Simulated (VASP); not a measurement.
# AgAu (P4/mmm) in VASP: relaxation of volume and atoms at fixed shape with r2SCAN

Aim: the relaxation of volume and atoms at fixed shape of AgAu with r2SCAN.

Everything below comes from runs of VASP 6.6.1. Logs are shortened: lines on timing, memory, paths and dates and some standing lists are left out, and cuts for length are marked.

### Step 1. The cell of the first run

Symmetry: P4/mmm, No. 123, tetragonal system. Conventional cell: a = 2.885 Å, b = 2.885 Å, c = 4.080 Å, α = 90.00°, β = 90.00°, γ = 90.00°. Within 3.8 Å of Ag (site symmetry 4/mmm) lie 4 Ag at 2.88 Å and 8 Au at 2.88 Å. Au (site symmetry 4/mmm) has 8 Ag at 2.88 Å and 4 Au at 2.88 Å within 3.8 Å.

### Step 2. Relaxation of volume and atoms at fixed shape, r2SCAN

Input file POSCAR:

```
AgAu
1.0
    4.0800000000      0.0000000000      0.0000000000
    0.0000000000      4.0800000000      0.0000000000
    0.0000000000      0.0000000000      4.0800000000
Ag Au
2 2
Direct
    0.0000000000      0.0000000000      0.0000000000
    0.0000000000      0.5000000000      0.5000000000
    0.5000000000      0.0000000000      0.5000000000
    0.5000000000      0.5000000000      0.0000000000
```

Input file INCAR.step1:

```
ALGO     = Normal         # electronic algorithm
EDIFF    = 1E-4           # SCF threshold, eV
ENCUT    = 600            # plane-wave cutoff, eV
GGA      = PE             # functional
ISMEAR   = 0              # smearing method
LASPH    = True           # aspherical terms in the spheres
LCHARG   = False          # write CHGCAR
LREAL    = False          # projectors in reciprocal space
LWAVE    = True           # write WAVECAR
NELM     = 100            # most SCF steps
PREC     = Accurate       # precision mode
SIGMA    = 0.05           # smearing width, eV
```

Input file INCAR.step2:

```
ALGO     = Normal         # electronic algorithm
EDIFF    = 1E-6           # SCF threshold, eV
EDIFFG   = -0.02          # ionic threshold
ENCUT    = 600            # plane-wave cutoff, eV
IBRION   = 2              # ionic algorithm
ISIF     = 8              # what is computed and relaxed
ISMEAR   = 0              # smearing method
ISTART   = 1            
LASPH    = True           # aspherical terms in the spheres
LCHARG   = False          # write CHGCAR
LMIXTAU  = True         
LREAL    = False          # projectors in reciprocal space
LWAVE    = False          # write WAVECAR
METAGGA  = R2SCAN         # meta-GGA
NELM     = 100            # most SCF steps
NSW      = 80             # ionic steps
PREC     = Accurate       # precision mode
SIGMA    = 0.05           # smearing width, eV
```

Input file KPOINTS:

```
k-points
0
Gamma
  5 5 5
```

Potentials or basis: VASP PAW PBE potentials, release 64 (Ag, Au).

Launch:

```console
cat potpaw_PBE.64/Ag/POTCAR potpaw_PBE.64/Au/POTCAR > POTCAR
cp INCAR.step1 INCAR
mpirun -np 1 vasp_std > vasp.out
cp INCAR.step2 INCAR
mpirun -np 1 vasp_std > vasp.out
```

OUTCAR:

```text
EDIFF = 1E-6
   EDIFFG = -0.02
   ENCUT = 600
   IBRION = 2
   ISIF = 8
   ISMEAR = 0
   ISTART = 1
   LASPH = True
   LREAL = False
   METAGGA = R2SCAN
   NELM = 100
   NSW = 80
   PREC = Accurate

 ion  position               nearest neighbor table
   1  0.000  0.000  0.000-   2 2.88   3 2.88   4 2.88   2 2.88   3 2.88   2 2.88   4 2.88   2 2.88
                             3 2.88   4 2.88   3 2.88   4 2.88
   2  0.000  0.500  0.500-   1 2.88   3 2.88   4 2.88   1 2.88   4 2.88   1 2.88   3 2.88   1 2.88
                             3 2.88   4 2.88   4 2.88   3 2.88
   3  0.500  0.000  0.500-   1 2.88   2 2.88   4 2.88   1 2.88   4 2.88   2 2.88   4 2.88   4 2.88
                             1 2.88   2 2.88   1 2.88   2 2.88
   4  0.500  0.500  0.000-   1 2.88   2 2.88   3 2.88   2 2.88   3 2.88   1 2.88   3 2.88   3 2.88
                             1 2.88   2 2.88   2 2.88   1 2.88

  LATTYP: Found a simple cubic cell.
 ALAT       =     4.0800000000

  Lattice vectors:

 A1 = (   4.0800000000,   0.0000000000,   0.0000000000)
 A2 = (   0.0000000000,   4.0800000000,   0.0000000000)
 A3 = (   0.0000000000,   0.0000000000,   4.0800000000)

Analysis of symmetry for initial positions (statically):
=====================================================================
 Subroutine PRICEL returns following result:

  LATTYP: Found a simple tetragonal cell.
 ALAT       =     2.8849956672
 C/A-ratio  =     1.4142135624

  Lattice vectors:

 A1 = (   0.0000000000,   2.0400000000,  -2.0400000000)
 A2 = (   0.0000000000,   2.0400000000,   2.0400000000)
 A3 = (   4.0800000000,   0.0000000000,   0.0000000000)

   2 primitive cells build up your supercell.

 Routine SETGRP: Setting up the symmetry group for a
 simple cubic supercell.

 Subroutine GETGRP returns: Found 16 space group operations
 (whereof 16 operations were pure point group operations)
 out of a pool of 48 trial point group operations.

The static configuration has the point symmetry D_4h.

Analysis of symmetry for dynamics (positions and initial velocities):
=====================================================================
 Subroutine PRICEL returns following result:

  LATTYP: Found a simple tetragonal cell.
 ALAT       =     2.8849956672
 C/A-ratio  =     1.4142135624

  Lattice vectors:

 A1 = (   0.0000000000,   2.0400000000,  -2.0400000000)
 A2 = (   0.0000000000,   2.0400000000,   2.0400000000)
 A3 = (   4.0800000000,   0.0000000000,   0.0000000000)

   2 primitive cells build up your supercell.

 Routine SETGRP: Setting up the symmetry group for a
 simple cubic supercell.

 Subroutine GETGRP returns: Found 16 space group operations
 (whereof 16 operations were pure point group operations)
 out of a pool of 48 trial point group operations.

The dynamic configuration has the point symmetry D_4h.

 Subroutine INISYM returns: Found 16 space group operations
 (whereof 16 operations are pure point group operations),
 and found     2 'primitive' translations

----------------------------------------------------------------------------------------

                                     Primitive cell

  volume of cell :      33.9587

  direct lattice vectors                    reciprocal lattice vectors
     0.000000000  2.040000000 -2.040000000     0.000000000  0.245098039 -0.245098039
     0.000000000  2.040000000  2.040000000     0.000000000  0.245098039  0.245098039
     4.080000000  0.000000000  0.000000000     0.245098039  0.000000000  0.000000000

  length of vectors
     2.884995667  2.884995667  4.080000000     0.346620971  0.346620971  0.245098039

  position of ions in fractional coordinates (direct lattice)
     0.000000000  0.000000000  0.000000000
     0.500000000  0.500000000  0.500000000

  ion indices of the primitive-cell ions
   primitive index   ion index
                 1           1
                 2           3

----------------------------------------------------------------------------------------

 KPOINTS: k-points

Automatic generation of k-mesh.
 Grid dimensions read from file:
 generate k-points for:    5    5    5

 Generating k-lattice:

  Cartesian coordinates                     Fractional coordinates (reciprocal lattice)
     0.049019608  0.000000000  0.000000000     0.200000000  0.000000000  0.000000000
     0.000000000  0.049019608  0.000000000     0.000000000  0.200000000  0.000000000
     0.000000000  0.000000000  0.049019608     0.000000000  0.000000000  0.200000000

  Length of vectors
     0.049019608  0.049019608  0.049019608

  Shift w.r.t. Gamma in fractional coordinates (k-lattice)
     0.000000000  0.000000000  0.000000000

 Subroutine IBZKPT returns following result:
 ===========================================

 Found     18 irreducible k-points:

 Following reciprocal coordinates:
            Coordinates               Weight
  0.000000  0.000000  0.000000      1.000000
  0.200000  0.000000  0.000000      2.000000
  0.000000  0.200000  0.000000      4.000000
  0.400000  0.000000  0.000000      2.000000
  0.000000  0.400000  0.000000      4.000000
  0.200000  0.200000  0.000000      8.000000
[... 10 lines left out ...]
  0.200000  0.400000  0.400000      8.000000
  0.400000  0.400000  0.400000      8.000000
   k-points           NKPTS =     18   k-points in BZ     NKDIM =     18   number of bands    NBANDS=     26
   number of dos      NEDOS =    301   number of ions     NIONS =      4
   total plane-waves  NPLWV =  46656
   dimension x,y,z NGX =    36 NGY =   36 NGZ =   36
   dimension x,y,z NGXF=    72 NGYF=   72 NGZF=   72
   ions per type =               2   2
   NGX,Y,Z   is equivalent  to a cutoff of  14.67, 14.67, 14.67 a.u.
   NGXF,Y,Z  is equivalent  to a cutoff of  29.34, 29.34, 29.34 a.u.
 SYSTEM =  unknown system
   PREC   = accura    normal or accurate (medium, high low for compatibility)
   ISTART =      1    job   : 0-new  1-cont  2-samecut
   ICHARG =      0    charge: 1-file 2-atom 10-const
   ISPIN  =      1    spin polarized calculation?
   LNONCOLLINEAR =      F non collinear calculations
   LSORBIT =      F    spin-orbit coupling
   LASPH  =      T    aspherical Exc in radial PAW
   ENCUT  =  600.0 eV  44.10 Ry    6.64 a.u.   8.15  8.15  8.15*2*pi/ulx,y,z
   NELM   =    100;   NELMIN=  2; NELMDL=  0     # of ELM steps
   EDIFF  = 0.1E-05   stopping-criterion for ELM
   LREAL  =      F    real-space projection
   EDIFFG = -.2E-01   stopping-criterion for IOM
   NSW    =     80    number of steps for IOM
   IBRION =      2    ionic relax: 0-MD 1-quasi-New 2-CG
   NFREE  =      1    steps in history (QN), initial steepest desc. (CG)
   ISIF   =      8    stress and relaxation
   ISYM   =      2    0-nonsym 1-usesym 2-fastsym
   POTIM  = 0.5000    time-step for ionic-motion
   TEBEG  =    0.0;   TEEND  =   0.0 temperature during run
   PSTRESS=    0.0 pullay stress
   NELECT =      44.0000    total number of electrons
   NUPDOWN=      -1.0000    fix difference up-down
   EMIN   =  10.00;   EMAX   =-10.00  energy-range for DOS
   EFERMI =   0.00;   METHOD = LEGACY
   ISMEAR =     0;   SIGMA  =   0.05  broadening in eV -4-tet -1-fermi 0-gaus
   EFERMI_NEDOS =   21; number of points for ismear=-14 and -15
   IALGO  =     38    algorithm
   IMIX   =      4    mixing-type and parameters
     AMIX     =   0.40;   BMIX     =  1.00
     AMIX_MAG =   1.60;   BMIX_MAG =  1.00
  volume/ion in A,a.u.               =      16.98       114.58
  Fermi-wavevector in a.u.,A,eV,Ry     =   1.416551  2.676893 27.301680  2.006617
  Thomas-Fermi vector in A             =   2.537874
   LORBIT       =      0    0 simple, 1 ext, 2 COOP (PROOUT), +10 PAW based schemes
   METAGGA = R2SCAN    functional components
   LHFCALC =     F    Hartree Fock is set to
   AEXX    =    0.0000 exact exchange contribution
   IVDW    =     0    specifies the selected vdW correction
   LEPSILON=     F    determine dielectric tensor
   LRPA    =     F    only Hartree local field effects (RPA)
 conjugate gradient relaxation of ions
 non-spin polarized calculation
 Gauss-broadening in eV      SIGMA  =   0.05
  energy-cutoff  :      600.00
  volume of cell :       67.92
 maximum number of plane-waves:      2301
 NGX is ok and might be reduce to    36
   NGX = 17   NGY = 17   NGZ = 17

--------------------------------------- Ionic step        1  -------------------------------------------

 number of electron      44.0000000 magnetization

 Free energy of the ion-electron system (eV)
  ---------------------------------------------------
  ext. energy  EPLUGINS =         0.00000000
  ---------------------------------------------------
  free energy    TOTEN  =      -144.09561926 eV

  energy without entropy =     -144.09300565  energy(sigma->0) =     -144.09431245

------------------------ aborting loop because EDIFF is reached ----------------------------------------

  FORCE on cell =-STRESS in cart. coord.  units (eV):
  Direction    XX          YY          ZZ          XY          YZ          ZX
  --------------------------------------------------------------------------------------
  -------------------------------------------------------------------------------------
  Total        2.4867949      1.5096323      1.5096323     -0.0000000      0.0000000     -0.0000000
  in kB       58.6637814     35.6124032     35.6124032     -0.0000000      0.0000000     -0.0000000
  external PRESSURE =      43.2961959 kB  Pullay stress =       0.0000000 kB

 VOLUME and BASIS-vectors are now :
 -----------------------------------------------------------------------------
  energy-cutoff  :      600.00
  volume of cell :       67.92
      direct lattice vectors                 reciprocal lattice vectors
     4.080000000  0.000000000  0.000000000     0.245098039  0.000000000  0.000000000
     0.000000000  4.080000000  0.000000000     0.000000000  0.245098039  0.000000000
     0.000000000  0.000000000  4.080000000     0.000000000  0.000000000  0.245098039
[... 39 lines left out ...]
 POSITION                                       TOTAL-FORCE (eV/Angst)
 -----------------------------------------------------------------------------------
      4.17031      4.17031      0.00000        -0.000000      0.000000     -0.000000
      4.17031      2.08516      2.08516        -0.000000      0.000000      0.000000
      2.08516      4.17031      2.08516         0.000000     -0.000000     -0.000000
      2.08516      2.08516      0.00000         0.000000      0.000000     -0.000000
 -----------------------------------------------------------------------------------
    total drift:                                0.000000      0.000000      0.000000

  FREE ENERGIE OF THE ION-ELECTRON SYSTEM (eV)
  ---------------------------------------------------
  free  energy   TOTEN  =      -144.0930203643 eV

  energy  without entropy=     -144.0886193919  energy(sigma->0) =     -144.09081988

--------------------------------------- Ionic step        3  -------------------------------------------

 number of electron      43.9999994 magnetization

 Free energy of the ion-electron system (eV)
  ---------------------------------------------------
  ext. energy  EPLUGINS =         0.00000000
  ---------------------------------------------------
  free energy    TOTEN  =      -144.12381701 eV

  energy without entropy =     -144.12026291  energy(sigma->0) =     -144.12203996

 E-fermi :   8.2900     XC(G=0): -13.0870

 val. band max:        8.2479707830   @ k =   0.4000   0.4000   0.2000
 cond. band min:       8.3021972341   @ k =   0.2000   0.4000   0.4000
 fundamental gap:      0.0542264511
 Fermi energy:         8.2900324230

 k-point     1 :       0.0000    0.0000    0.0000
  band No.  band energies     occupation
      1      -0.4153      2.00000
      2       1.6575      2.00000
      3       1.6706      2.00000
      4       1.7087      2.00000
      5       1.8284      2.00000
      6       1.8564      2.00000
[... 18 lines left out ...]
     25      13.5555      0.00000
     26      14.9378      0.00000
[... 513 lines left out ...]
 POSITION                                       TOTAL-FORCE (eV/Angst)
 -----------------------------------------------------------------------------------
      0.00000      0.00000      0.00000        -0.000000     -0.000000      0.000000
      0.00000      2.06159      2.06159        -0.000000     -0.000000     -0.000000
      2.06159      0.00000      2.06159         0.000000     -0.000000      0.000000
      2.06159      2.06159      0.00000         0.000000      0.000000      0.000000
 -----------------------------------------------------------------------------------
    total drift:                                0.000000      0.000000      0.000000

  FREE ENERGIE OF THE ION-ELECTRON SYSTEM (eV)
  ---------------------------------------------------
  free  energy   TOTEN  =      -144.1238170108 eV

  energy  without entropy=     -144.1202629105  energy(sigma->0) =     -144.12203996

 reached required accuracy - stopping structural energy minimisation
```

It took 4.2 min on 1 thread of Intel Xeon Platinum 8375C at 2.90GHz (Ice Lake), shared host; peak memory 0.24 GiB.

Results:

```
Free energy                           : -144.1238 eV
Relaxed volume                        : 17.52 Å³/atom
Relaxed cell                          : a = 4.123 Å, b = 4.123 Å, c = 4.123 Å, α = 90.00°, β = 90.00°, γ = 90.00°
Space group after relaxing (to 0.1 Å) : P4/mmm (No. 123)
Energy gained by relaxing             : 7.0 meV/atom
Ionic steps                           : 3
Pressure after relaxing               : 0.0 GPa
Band gap on the k mesh                : zero (bands 22 and 23 overlap by 1.84 eV)
```

Stress tensor (GPa, compression positive):
```
 1.14  0.00  0.00
 0.00 -0.58  0.00
 0.00  0.00 -0.58
```

Step by step:
| step | energy change (eV) | largest force (eV/Å) | pressure (GPa) | volume (Å³) |
| --- | --- | --- | --- | --- |
| 1 | 0.0000 | 0.0000 | 4.33 | 67.92 |
| 2 | 0.0026 | 0.0000 | -3.87 | 72.53 |
| 3 | -0.0282 | 0.0000 | -0.01 | 70.10 |

Final structure:
```
CELL_PARAMETERS angstrom
4.12317 0.00000 0.00000
0.00000 4.12317 0.00000
0.00000 0.00000 4.12317
ATOMIC_POSITIONS crystal
Ag 0.00000 0.00000 0.00000
Ag 0.00000 0.50000 0.50000
Au 0.50000 0.00000 0.50000
Au 0.50000 0.50000 0.00000
```

Levels at points of the mesh, in eV from the Fermi level:
| k point | band 18 | band 19 | band 20 | band 21 | band 22 | band 23 | band 24 | band 25 | band 26 |
| --- | --- | --- | --- | --- | --- | --- | --- | --- | --- |
| (0.00, 0.00, 0.00) | -2.29 | -2.24 | -2.24 | -1.68 | 1.69 | 1.69 | 1.70 | 5.27 | 6.65 |

Caveat: the PAW data sets were made with another functional, which shifts forces and pressure a little; spin-orbit coupling is left out, which moves the levels of the heavy elements.

The gap in the log of VASP goes by the Fermi energy; the results here count the filled bands.